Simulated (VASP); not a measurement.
OSZICAR of a VASP run on YSb (space group Fm-3m):

**OSZICAR**
```
       N       E                     dE             d eps       ncg     rms          rms(c)
DAV:   1     0.892667830147E+01    0.89267E+01   -0.65878E+03   848   0.980E+02
DAV:   2    -0.476119029973E+02   -0.56539E+02   -0.53571E+02  1012   0.216E+02
DAV:   3    -0.523506905161E+02   -0.47388E+01   -0.46561E+01  1560   0.428E+01
DAV:   4    -0.524750459052E+02   -0.12436E+00   -0.12402E+00  1080   0.724E+00
DAV:   5    -0.524787277884E+02   -0.36819E-02   -0.36813E-02  1248   0.110E+00    0.258E+01
DAV:   6    -0.480346750626E+02    0.44441E+01   -0.27258E+00  1080   0.115E+01    0.193E+01
DAV:   7    -0.494873463372E+02   -0.14527E+01   -0.26694E+00  1468   0.105E+01    0.274E+00
DAV:   8    -0.483906590407E+02    0.10967E+01   -0.13755E+00  1424   0.842E+00    0.400E+00
DAV:   9    -0.483673619191E+02    0.23297E-01   -0.56598E-01   972   0.678E+00    0.420E+00
DAV:  10    -0.484054681960E+02   -0.38106E-01   -0.13302E-01   892   0.362E+00    0.644E-01
DAV:  11    -0.484068880956E+02   -0.14199E-02   -0.66280E-03  1184   0.688E-01    0.574E-01
DAV:  12    -0.484090448633E+02   -0.21568E-02   -0.40027E-03   936   0.588E-01    0.210E-01
DAV:  13    -0.484081088666E+02    0.93600E-03   -0.20863E-03  1272   0.349E-01    0.803E-02
DAV:  14    -0.484088113504E+02   -0.70248E-03   -0.40143E-04   968   0.175E-01    0.462E-02
DAV:  15    -0.484089175449E+02   -0.10619E-03   -0.29603E-04  1104   0.133E-01    0.469E-02
DAV:  16    -0.484089478324E+02   -0.30288E-04   -0.67837E-05  1028   0.699E-02    0.529E-02
DAV:  17    -0.484089724074E+02   -0.24575E-04   -0.45811E-05   972   0.600E-02    0.804E-03
DAV:  18    -0.484089762213E+02   -0.38139E-05   -0.11826E-05   988   0.339E-02    0.578E-03
DAV:  19    -0.484089779407E+02   -0.17194E-05   -0.26345E-06   896   0.176E-02    0.143E-02
DAV:  20    -0.484089786508E+02   -0.71014E-06   -0.27282E-07   536   0.557E-03
   1 F= -.48408979E+02 E0= -.48408846E+02  d E =-.484090E+02
```

**Question.** Which electronic solver shows in the log?

**Answer.** It is blocked Davidson (ALGO = Normal, or the opening steps of other solvers). The INCAR had ALGO = Normal.

**Question.** Can the final energy be trusted as converged?

**Answer.** The run converged. It stopped with EDIFF = 1E-6, NELM = 100, NSW = 60 and EDIFFG = -0.01 after 1 ionic step (r2SCAN+rVV10, plane waves, VASP's PBE PAW potentials (set 64)).

The structure comes from a measured YSb entry (Fm-3m) of the Crystallography Open Database, whose conditions weren't checked. The run was set to relax ions and cell at this level (ISIF = 3), and the starting cell already met the stopping criterion at the first step, with a pressure of 0.05 GPa.
